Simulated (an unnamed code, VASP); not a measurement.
# CuF: VASP beside the unnamed code, part 2 of 2

Aim: how closely do two programs agree when they are given the same cell, functional and k mesh? The cell is generated by rule, not measured, and may not be a known phase. The cell is taken from a series of runs on this material, whose earlier steps may have relaxed or scaled it; both programs get it as it stands.

VASP 6.6.1 and the unnamed code.

So far: The structure; the unnamed code: zone-centre phonons, PBEsol.

### 3. VASP: zone-centre phonons, PBEsol

Level of this step: PBEsol, no spin polarisation; plane waves and PAW (Cu, F); invented cell (VASP).

The same cell, functional, mesh and smearing now go to VASP, with its own data sets and cutoff.

Lines of VASP's logs that name or quote its potential files are left out.

Input file INCAR:

```
SYSTEM = CuF
PREC = Accurate
ENCUT = 600
EDIFF = 1E-08
NELM = 120
ISMEAR = 1
SIGMA = 0.15
LREAL = .FALSE.
ALGO = Normal
GGA = PS
NBANDS = 15
LASPH = .TRUE.
LORBIT = 11
LWAVE = .FALSE.
LCHARG = .FALSE.
ISIF = 2
IBRION = 8
GGA_COMPAT = .FALSE.
KPAR = 2
```

Input file POSCAR:

```
CuF
1.0
    0.0000000000      2.4332054583      3.4286448779
    1.3564660599      0.0000000000      3.4286448779
    1.3564660599      2.4332054583      0.0000000000
Cu F
1 1
Direct
    0.3004998202      0.3004998202      0.6995001798
    0.5745001798      0.5745001798      0.4254998202
```

Input file KPOINTS:

```
Automatic mesh
0
Gamma
16 16 16
0 0 0
```

The projector-augmented-wave data sets are Cu and F (PBE family, release 64).

The run is started by

```
$ mpirun -np 2 vasp_std
```

Numbers of over 12 decimals in the logs are rounded to 6 here.

Log:

```text
[banner, memory and clock lines left out]
running    2 mpi-ranks, on    1 nodes
 distrk:  each k-point on    1 cores,    2 groups
 distr:  one band on    1 cores,    1 groups

 POSCAR found type information on POSCAR CuF
 POSCAR found :  2 types and       2 ions
|                                                                             |
|               ----> ADVICE to this user running VASP <----                  |
|                                                                             |
|     You enforced a specific xc type in the INCAR file but a different       |
|     [... a line on the potential file left out ...]
|     I HOPE YOU KNOW WHAT YOU ARE DOING!                                     |
|                                                                             |

 LDA part: xc-table for (Slater+PW92), standard interpolation
 POSCAR, INCAR and KPOINTS ok, starting setup
 FFT: planning ... GRIDC
 FFT: planning ... GRID_SOFT
 FFT: planning ... GRID
 WAVECAR not read
 entering main loop
       N       E                     dE             d eps       ncg     rms          rms(c)
DAV:   1     0.125314270120E+03    0.12531E+03   -0.10197E+04 19290   0.209E+03
DAV:   2    -0.129295027223E+01   -0.12661E+03   -0.11518E+03 19607   0.344E+02
DAV:   3    -0.914555321322E+01   -0.78526E+01   -0.76889E+01 22695   0.911E+01
DAV:   4    -0.924065789867E+01   -0.95105E-01   -0.95078E-01 20807   0.954E+00
DAV:   5    -0.924258326684E+01   -0.19254E-02   -0.19254E-02 25733   0.137E+00    0.802E+00
DAV:   6    -0.875082020561E+01    0.49176E+00   -0.72197E+00 21740   0.809E+01    0.611E+00
DAV:   7    -0.803420803296E+01    0.71661E+00   -0.20372E+00 20401   0.611E+01    0.124E+00
DAV:   8    -0.802715352294E+01    0.70545E-02   -0.12809E-01 22325   0.387E+00    0.605E-01
DAV:   9    -0.801989661569E+01    0.72569E-02   -0.60723E-03 29895   0.255E+00    0.870E-02
DAV:  10    -0.801995831850E+01   -0.61703E-04   -0.14637E-03 24413   0.530E-01    0.609E-02
DAV:  11    -0.801992275951E+01    0.35559E-04   -0.16851E-04 25116   0.402E-01    0.225E-02
DAV:  12    -0.801991899695E+01    0.37626E-05   -0.29478E-05 27781   0.731E-02    0.335E-03
DAV:  13    -0.801991898060E+01    0.16350E-07   -0.88755E-07 20888   0.121E-02    0.235E-03
DAV:  14    -0.801991887322E+01    0.10739E-06   -0.16838E-07 28832   0.103E-02    0.543E-04
DAV:  15    -0.801991885951E+01    0.13705E-07   -0.13561E-08 12354   0.354E-03    0.725E-05
DAV:  16    -0.801991886476E+01   -0.52523E-08   -0.41684E-09  9840   0.103E-03
   1 F= -.80199189E+01 E0= -.80205559E+01  d E =0.191108E-02
 Linear response reoptimize wavefunctions to high precision
DAV:   1    -0.801991886497E+01   -0.21100E-09   -0.12861E-09 12851   0.772E-04
DAV:   2    -0.801991886501E+01   -0.40018E-10   -0.32560E-10  9623   0.238E-04
 Linear response DOF=           6
 Linear response progress:
  Degree of freedom:   1/  6
       N       E                     dE             d eps       ncg     rms          rms(c)
RMM:   1    -0.239530899096E+00   -0.23953E+00   -0.22646E-01 42555   0.916E+00
RMM:   2    -0.238890362658E+00    0.64054E-03   -0.90704E-03 50616   0.113E+00    0.116E-01
RMM:   3    -0.238797242546E+00    0.93120E-04   -0.92747E-04 54970   0.256E-01    0.708E-02
RMM:   4    -0.238695799706E+00    0.10144E-03   -0.18672E-04 54970   0.124E-01    0.829E-03
RMM:   5    -0.238688329924E+00    0.74698E-05   -0.74563E-06 55443   0.223E-02    0.495E-03
RMM:   6    -0.238665523080E+00    0.22807E-04   -0.28764E-07 55842   0.580E-03    0.901E-04
RMM:   7    -0.238661158560E+00    0.43645E-05   -0.28797E-08 54094   0.239E-03    0.357E-04
RMM:   8    -0.238659487588E+00    0.16710E-05    0.12578E-09 57342   0.101E-03    0.139E-04
RMM:   9    -0.238657776457E+00    0.17111E-05   -0.90680E-10 59879   0.320E-04    0.211E-05
RMM:  10    -0.238657612997E+00    0.16346E-06    0.12160E-09 60992   0.829E-05    0.179E-05
RMM:  11    -0.238657698279E+00   -0.85282E-07   -0.67361E-10 59075   0.296E-05    0.176E-06
RMM:  12    -0.238657703535E+00   -0.52560E-08    0.20394E-11 60262   0.941E-06    0.116E-06
 first order change of Fermi-energy   0.14796E-02
 force on displaced ion       1 direction 1 :   0.865   0.000  -0.002
 Linear response progress:
  Degree of freedom:   2/  6
       N       E                     dE             d eps       ncg     rms          rms(c)
RMM:   1    -0.238030785951E+00   -0.23803E+00   -0.13991E-01 42373   0.605E+00
RMM:   2    -0.237713252473E+00    0.31753E-03   -0.93985E-03 51372   0.108E+00    0.110E-01
RMM:   3    -0.237405240691E+00    0.30801E-03   -0.68025E-04 54308   0.225E-01    0.678E-02
RMM:   4    -0.237087098032E+00    0.31814E-03   -0.22145E-04 53602   0.124E-01    0.106E-02
RMM:   5    -0.237087173938E+00   -0.75906E-07   -0.84793E-06 55773   0.228E-02    0.611E-03
RMM:   6    -0.237041298099E+00    0.45876E-04   -0.34332E-07 57568   0.594E-03    0.155E-03
RMM:   7    -0.237031835174E+00    0.94629E-05   -0.98879E-08 57178   0.280E-03    0.168E-04
RMM:   8    -0.237031272776E+00    0.56240E-06   -0.24754E-09 58789   0.621E-04    0.899E-05
RMM:   9    -0.237030921264E+00    0.35151E-06   -0.50656E-10 54949   0.237E-04    0.230E-05
RMM:  10    -0.237030837274E+00    0.83990E-07    0.51680E-11 60521   0.119E-04    0.227E-05
RMM:  11    -0.237031075254E+00   -0.23798E-06   -0.12555E-10 58371   0.406E-05    0.326E-06
RMM:  12    -0.237031053292E+00    0.21963E-07    0.20379E-11 58873   0.821E-06    0.670E-07
RMM:  13    -0.237031047936E+00    0.53556E-08   -0.17131E-11 55024   0.308E-06    0.743E-07
 first order change of Fermi-energy  -0.31092E-03
 force on displaced ion       1 direction 2 :   0.000  -0.453   0.004
 Linear response progress:
  Degree of freedom:   3/  6
       N       E                     dE             d eps       ncg     rms          rms(c)
RMM:   1    -0.247231125253E+00   -0.24723E+00   -0.52559E-01 24010   0.140E+01
RMM:   2    -0.244280525122E+00    0.29506E-02   -0.13547E-02 28093   0.154E+00    0.118E-01
RMM:   3    -0.244518597223E+00   -0.23807E-03   -0.20425E-03 28913   0.515E-01    0.699E-02
RMM:   4    -0.244510355646E+00    0.82416E-05   -0.25502E-04 28722   0.219E-01    0.440E-02
RMM:   5    -0.244568039607E+00   -0.57684E-04   -0.11056E-04 30987   0.974E-02    0.833E-03
RMM:   6    -0.244623520220E+00   -0.55481E-04   -0.48791E-06 31921   0.156E-02    0.346E-03
RMM:   7    -0.244659661429E+00   -0.36141E-04   -0.14223E-07 32389   0.444E-03    0.468E-04
RMM:   8    -0.244663337839E+00   -0.36764E-05   -0.55670E-09 32381   0.110E-03    0.134E-04
RMM:   9    -0.244663456719E+00   -0.11888E-06   -0.70940E-10 33375   0.428E-04    0.283E-05
RMM:  10    -0.244663312115E+00    0.14460E-06    0.23854E-11 33663   0.940E-05    0.120E-05
RMM:  11    -0.244663185449E+00    0.12667E-06    0.53701E-11 34301   0.308E-05    0.329E-06
RMM:  12    -0.244663209889E+00   -0.24440E-07   -0.48592E-11 33611   0.972E-06    0.134E-06
RMM:  13    -0.244663191801E+00    0.18088E-07    0.25714E-11 29921   0.340E-06    0.150E-07
RMM:  14    -0.244663191360E+00    0.44079E-09   -0.15369E-11 23753   0.182E-06    0.976E-08
 first order change of Fermi-energy  -0.40259E+00
 force on displaced ion       1 direction 3 :   0.000   0.000 -12.375
 Linear response progress:
  Degree of freedom:   4/  6
       N       E                     dE             d eps       ncg     rms          rms(c)
RMM:   1    -0.518620464300E+00   -0.51862E+00    0.72083E-01 71538   0.549E+00
RMM:   2    -0.515770070468E+00    0.28504E-02   -0.58785E-03 47766   0.113E+00    0.115E-01
RMM:   3    -0.516799495722E+00   -0.10294E-02   -0.12888E-03 57085   0.337E-01    0.698E-02
RMM:   4    -0.518218061477E+00   -0.14186E-02   -0.75843E-05 52932   0.834E-02    0.501E-03
RMM:   5    -0.518217631454E+00    0.43002E-06   -0.78421E-06 57781   0.254E-02    0.272E-03
RMM:   6    -0.518164093966E+00    0.53537E-04   -0.36424E-07 55569   0.555E-03    0.459E-04
RMM:   7    -0.518174813817E+00   -0.10720E-04   -0.28586E-08 53794   0.179E-03    0.259E-04
RMM:   8    -0.518175465776E+00   -0.65196E-06   -0.27500E-09 53742   0.752E-04    0.157E-04
RMM:   9    -0.518173841276E+00    0.16245E-05   -0.10796E-09 58897   0.390E-04    0.220E-05
RMM:  10    -0.518173800571E+00    0.40704E-07   -0.40311E-10 58793   0.649E-05    0.689E-06
RMM:  11    -0.518173903391E+00   -0.10282E-06    0.14621E-14 58741   0.216E-05    0.142E-06
RMM:  12    -0.518173927919E+00   -0.24528E-07   -0.80979E-12 58536   0.675E-06    0.783E-07
RMM:  13    -0.518173918825E+00    0.90946E-08   -0.84014E-12 49084   0.267E-06    0.134E-07
 first order change of Fermi-energy  -0.15000E-02
 force on displaced ion       2 direction 1 :   0.871   0.000   0.003
 Linear response progress:
  Degree of freedom:   5/  6
       N       E                     dE             d eps       ncg     rms          rms(c)
RMM:   1    -0.521209296417E+00   -0.52121E+00    0.73201E-01 70185   0.512E+00
RMM:   2    -0.517991459213E+00    0.32178E-02   -0.41256E-03 48971   0.885E-01    0.100E-01
RMM:   3    -0.519070922943E+00   -0.10795E-02   -0.92268E-04 57383   0.272E-01    0.606E-02
RMM:   4    -0.520466135908E+00   -0.13952E-02   -0.78125E-05 54033   0.756E-02    0.592E-03
RMM:   5    -0.520496158130E+00   -0.30022E-04   -0.60266E-06 57690   0.208E-02    0.245E-03
RMM:   6    -0.520436378919E+00    0.59779E-04   -0.38513E-07 51054   0.590E-03    0.614E-04
RMM:   7    -0.520442179172E+00   -0.58003E-05   -0.34997E-08 53405   0.262E-03    0.279E-04
RMM:   8    -0.520452279728E+00   -0.10101E-04   -0.13120E-08 54573   0.101E-03    0.158E-04
RMM:   9    -0.520449670248E+00    0.26095E-05   -0.91563E-10 58517   0.291E-04    0.274E-05
RMM:  10    -0.520450167118E+00   -0.49687E-06   -0.13795E-10 57624   0.570E-05    0.833E-06
RMM:  11    -0.520450304123E+00   -0.13700E-06   -0.33254E-11 59745   0.230E-05    0.155E-06
RMM:  12    -0.520450351475E+00   -0.47352E-07   -0.21667E-11 59563   0.774E-06    0.110E-06
RMM:  13    -0.520450335299E+00    0.16176E-07    0.21073E-12 52759   0.332E-06    0.200E-07
RMM:  14    -0.520450331013E+00    0.42861E-08    0.54509E-12 38150   0.204E-06    0.700E-08
 first order change of Fermi-energy  -0.64064E-03
 force on displaced ion       2 direction 2 :   0.000  -0.456  -0.003
 Linear response progress:
  Degree of freedom:   6/  6
       N       E                     dE             d eps       ncg     rms          rms(c)
RMM:   1    -0.550881390010E+00   -0.55088E+00    0.77427E-01 39028   0.712E+00
RMM:   2    -0.534207273831E+00    0.16674E-01   -0.15494E-02 27082   0.187E+00    0.144E-01
RMM:   3    -0.535525433869E+00   -0.13182E-02   -0.36489E-03 29404   0.624E-01    0.820E-02
RMM:   4    -0.535966244137E+00   -0.44081E-03   -0.41922E-04 28100   0.282E-01    0.535E-02
RMM:   5    -0.536560365061E+00   -0.59412E-03   -0.19145E-04 29423   0.142E-01    0.113E-02
RMM:   6    -0.536523990650E+00    0.36374E-04   -0.16385E-05 32824   0.358E-02    0.718E-03
RMM:   7    -0.536468035180E+00    0.55955E-04   -0.19336E-06 30887   0.134E-02    0.124E-03
RMM:   8    -0.536501512203E+00   -0.33477E-04   -0.14143E-07 27759   0.511E-03    0.418E-04
RMM:   9    -0.536504713904E+00   -0.32017E-05   -0.72756E-08 33355   0.224E-03    0.157E-04
RMM:  10    -0.536501721472E+00    0.29924E-05   -0.42210E-09 31623   0.492E-04    0.375E-05
RMM:  11    -0.536501837189E+00   -0.11572E-06   -0.75880E-10 33787   0.147E-04    0.944E-06
RMM:  12    -0.536501663254E+00    0.17393E-06   -0.18154E-10 34415   0.440E-05    0.697E-06
RMM:  13    -0.536501724629E+00   -0.61374E-07   -0.11106E-11 32652   0.148E-05    0.141E-06
RMM:  14    -0.536501734426E+00   -0.97976E-08   -0.16824E-12 34058   0.576E-06    0.353E-07
 first order change of Fermi-energy   0.40139E+00
 force on displaced ion       2 direction 3 :   0.000   0.000 -12.370
 Linear response finished
```

OUTCAR, selected parts (step 3):

```text
ion  position               nearest neighbor table
   1  0.300  0.300  0.700-   2 1.88   2 2.06   2 2.06
   2  0.575  0.575  0.425-   1 1.88   1 2.06   1 2.06

  LATTYP: Found a face centered orthorhombic cell.
 ALAT       =     2.7129321198
 B/A-ratio  =     1.7937827788
 C/A-ratio  =     2.5276304209

 Subroutine GETGRP returns: Found  4 space group operations
 (whereof  4 operations were pure point group operations)

The static configuration has the point symmetry C_2v.

 Found    621 irreducible k-points:

   k-points           NKPTS =    621   k-points in BZ     NKDIM =    621   number of bands    NBANDS=     15

   dimension x,y,z NGX =    36 NGY =   30 NGZ =   24
   dimension x,y,z NGXF=    72 NGYF=   60 NGZF=   48

   ENCUT  =  600.0 eV  44.10 Ry    6.64 a.u.   8.40  7.36  5.56*2*pi/ulx,y,z

   NELECT =      18.0000    total number of electrons

 k-points in reciprocal lattice and weights: Automatic mesh
   0.00000000  0.00000000  0.00000000       0.000
   0.06250000  0.00000000 -0.00000000       0.002
   0.12500000  0.00000000 -0.00000000       0.002
   0.18750000  0.00000000  0.00000000       0.002
   0.25000000  0.00000000 -0.00000000       0.002
   0.31250000  0.00000000  0.00000000       0.002
   0.37500000  0.00000000  0.00000000       0.002
   0.43750000  0.00000000  0.00000000       0.002
   0.50000000  0.00000000 -0.00000000       0.001
[...]
-0.06250000  0.43750000  0.50000000       0.000
   0.00000000  0.50000000  0.50000000       0.000

 average (electrostatic) potential at core
       1 -66.0458       2 -76.1041

  Total        0.0258485     -0.0251181      0.1433574      0.0000000      0.0000000      0.0000000
  in kB        1.8298094     -1.7781056     10.1482340      0.0000000      0.0000000      0.0000000
  external PRESSURE =       3.3999793 kB  Pullay stress =       0.0000000 kB

  energy-cutoff  :      600.00
  volume of cell :       22.63
      direct lattice vectors                 reciprocal lattice vectors
     0.000000000  2.433205458  3.428644878    -0.368604873  0.205490251  0.145830209
     1.356466060  0.000000000  3.428644878     0.368604873 -0.205490251  0.145830209
     1.356466060  2.433205458  0.000000000     0.368604873  0.205490251 -0.145830209

 POSITION                                       TOTAL-FORCE (eV/Angst)
 -----------------------------------------------------------------------------------
      1.35647      2.43321      2.06061         0.000000      0.000000     -0.046843
      1.35647      2.43321      3.93951         0.000000      0.000000      0.046843
 -----------------------------------------------------------------------------------
    total drift:                               -0.000038     -0.000043      0.000042

 Eigenvectors and eigenvalues of the dynamical matrix
 ----------------------------------------------------

   1 f  =   14.377997 THz    90.339618 2PiTHz  479.598349 cm-1    59.462590 meV
             X         Y         Z           dx          dy          dz
      1.356466  2.433205  2.060614     0.000000   -0.000000   -0.479824
      1.356466  2.433205  3.939514     0.000000    0.000000    0.877365

   2 f  =    2.759199 THz    17.336556 2PiTHz   92.036959 cm-1    11.411123 meV
             X         Y         Z           dx          dy          dz
      1.356466  2.433205  2.060614     0.000000   -0.478445   -0.000000
      1.356466  2.433205  3.939514     0.000000    0.878117   -0.000000

   3 f  =    0.006020 THz     0.037825 2PiTHz    0.200806 cm-1     0.024897 meV
             X         Y         Z           dx          dy          dz
      1.356466  2.433205  2.060614    -0.878164    0.000000    0.000000
      1.356466  2.433205  3.939514    -0.478360    0.000000    0.000000

   4 f/i=    0.001276 THz     0.008018 2PiTHz    0.042569 cm-1     0.005278 meV
             X         Y         Z           dx          dy          dz
      1.356466  2.433205  2.060614     0.000000   -0.000000    0.877365
      1.356466  2.433205  3.939514     0.000000   -0.000000    0.479824

   5 f/i=    0.004088 THz     0.025683 2PiTHz    0.136347 cm-1     0.016905 meV
             X         Y         Z           dx          dy          dz
      1.356466  2.433205  2.060614     0.000000   -0.878117   -0.000000
      1.356466  2.433205  3.939514     0.000000   -0.478445   -0.000000

   6 f/i=    3.812081 THz    23.952012 2PiTHz  127.157339 cm-1    15.765494 meV
             X         Y         Z           dx          dy          dz
      1.356466  2.433205  2.060614    -0.478360    0.000000    0.000000
      1.356466  2.433205  3.939514     0.878164    0.000000    0.000000

 ELASTIC MODULI CONTR FROM IONIC RELAXATION (kBar)
 Direction    XX          YY          ZZ          XY          YZ          ZX
 --------------------------------------------------------------------------------
 XX        -145.0291     -2.7577    233.0279      0.0000     -0.0000      0.0000
 YY          -2.7577     -0.0524      4.4310      0.0000     -0.0000      0.0000
 ZZ         233.0279      4.4310   -374.4215      0.0000      0.0000      0.0000
 XY           0.0000      0.0000      0.0000      0.0000      0.0000      0.0000
 YZ          -0.0000     -0.0000      0.0000      0.0000     -6.9346      0.0000
 ZX           0.0000      0.0000      0.0000      0.0000      0.0000      0.0000
 --------------------------------------------------------------------------------
```

This run has no spin polarisation, although Cu can carry a moment. Energies printed during the response cycles are not total energies of the cell. The PAW data sets were made with PBE, which is usual practice but a small mismatch for other functionals. Oxides and halides of Cu are often magnetic insulators, and a metal at this level, without U or exact exchange, may be an artefact.

### 4. Side by side

Known differences besides the PAW data sets themselves: the data sets differ in valence electrons: 26 a cell in the unnamed code, 18 in VASP; the data sets hold 26 valence electrons in the unnamed code (default PAW (the set named soft_2) files) and 18 in VASP; the cutoff is 420 eV in the unnamed code and 600 eV in VASP; the unnamed code makes its cores anew for this functional, VASP keeps those of its PBE data sets. Total energies have different zeros and are not compared.

Both answers:

| quantity | unnamed code | VASP | difference |
| --- | --- | --- | --- |
| mode 1 (cm⁻¹) | -135.8 | -127.2 | +6.79 % |
| mode 5 (cm⁻¹) | 99.9 | 92.0 | +8.54 % |
| mode 6 (cm⁻¹) | 463.3 | 479.6 | -3.40 % |

### 5. Results

| Property | Result |
| --- | --- |
| difference in mode 5 (zone-centre phonons, PBEsol) | 8.5 % |

The difference in mode 5 is 8.5 % (zone-centre phonons, PBEsol), beyond the 3 % picked in this series as the mark of a large difference. How closely two codes agree says nothing of how well the functional describes the real material.

[Lines on the potential files, build, host, timing and source positions are cut from VASP's logs without a mark.]

[Logs are printed without paths, hosts, clocks, repeated set-up lines and the standing remarks that a program may print on its own settings, such as how far it seeks lower states.]

[Hosts, paths, dates, database ids (printed as entryN), source tags and the programs' standing remarks are cut or masked in the printed files.]
